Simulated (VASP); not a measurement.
**A VASP 6.6.1 single-point calculation on CsSrBr$_{3}$**

INCAR

```
SIGMA = 0.5
LREAL = .FALSE.
LWAVE = .FALSE.
LASPH = .TRUE.
NSW = 0
NELM = 82
IBRION = -1
GGA = PE
LCHARG = .FALSE.
PREC = Accurate
ISIF = 2
NBANDS = 28
ENCUT = 520
EDIFF = 1E-7
ISMEAR = 0
```

KPOINTS

```
KPOINTS created by Atomic Simulation Environment
0
Gamma
4 4 4
0 0 0
```

POSCAR

```
Cs Sr Br
 1.0000000000000000
     6.0536296592000003    0.0000000000000000    0.0000000000000000
     0.0000000000000000    6.0536296592000003    0.0000000000000000
     0.0000000000000000    0.0000000000000000    6.0536296592000003
 Cs  Sr  Br
   1   1   3
Cartesian
  0.0000000000000000  0.0000000000000000  0.0000000000000000
  3.0268148296000001  3.0268148296000001  3.0268148296000001
  3.0268148296000001  3.0268148296000001  0.0000000000000000
  3.0268148296000001  0.0000000000000000  3.0268148296000001
  0.0000000000000000  3.0268148296000001  3.0268148296000001
```

The recommended PBE PAW datasets give the neutral cell 40 valence electrons.

Command

```
mpirun -np 1 vasp_std
```

Question: How does this run end, and what does it give?

Answer: It converged. Results: gap between bands v and c on the k mesh 4.14 eV; least direct gap on the k mesh 4.36 eV; pressure -0.2 GPa. Band v is the last that the valence electrons fill when counted band by band, and c is the next.

OSZICAR

```
N       E                     dE             d eps       ncg     rms          rms(c)
DAV:   1     0.281228406382E+03    0.28123E+03   -0.16700E+04   560   0.119E+03
DAV:   2     0.956715797313E+01   -0.27166E+03   -0.26477E+03   756   0.231E+02
DAV:   3    -0.172413179237E+02   -0.26808E+02   -0.26747E+02   776   0.729E+01
DAV:   4    -0.179516152106E+02   -0.71030E+00   -0.70922E+00   984   0.110E+01
DAV:   5    -0.179648963955E+02   -0.13281E-01   -0.13280E-01   760   0.761E-01    0.153E+01
DAV:   6    -0.175572846471E+02    0.40761E+00   -0.75254E-01   684   0.316E+00    0.941E+00
DAV:   7    -0.175132475610E+02    0.44037E-01   -0.69407E-01   756   0.333E+00    0.128E+00
DAV:   8    -0.175070612538E+02    0.61863E-02   -0.77307E-02   744   0.108E+00    0.357E-01
DAV:   9    -0.175074530940E+02   -0.39184E-03   -0.30163E-03   784   0.259E-01    0.117E-01
DAV:  10    -0.175077197047E+02   -0.26661E-03   -0.24443E-03   752   0.223E-01    0.803E-02
DAV:  11    -0.175077589716E+02   -0.39267E-04   -0.29747E-04   848   0.703E-02    0.320E-02
DAV:  12    -0.175077681381E+02   -0.91665E-05   -0.13626E-05   776   0.187E-02    0.775E-03
DAV:  13    -0.175077700967E+02   -0.19587E-05   -0.33144E-06   748   0.797E-03    0.488E-03
DAV:  14    -0.175077704248E+02   -0.32806E-06   -0.40802E-07   612   0.296E-03    0.818E-04
DAV:  15    -0.175077705284E+02   -0.10364E-06   -0.64987E-08   544   0.137E-03    0.554E-04
DAV:  16    -0.175077705357E+02   -0.72459E-08   -0.15008E-08   420   0.532E-04
   1 F= -.17507771E+02 E0= -.17507771E+02  d E =-.111614E-08
```

Standard output (part)

```
POSCAR found type information on POSCAR CsSrBr
 POSCAR found :  3 types and       5 ions
 LDA part: xc-table for (Slater+PW92), standard interpolation
 POSCAR, INCAR and KPOINTS ok, starting setup
 WAVECAR not read
 entering main loop
```

On sound settings PBE gives a gap of 4.14 eV on its mesh and a pressure of -0.2 GPa for the intended cell.

Timing: the VASP run behind this (5 atoms in its input) needed 70 s of wall time on one MPI rank of Intel Xeon Platinum 8488C. The host was shared, so the time is rough.
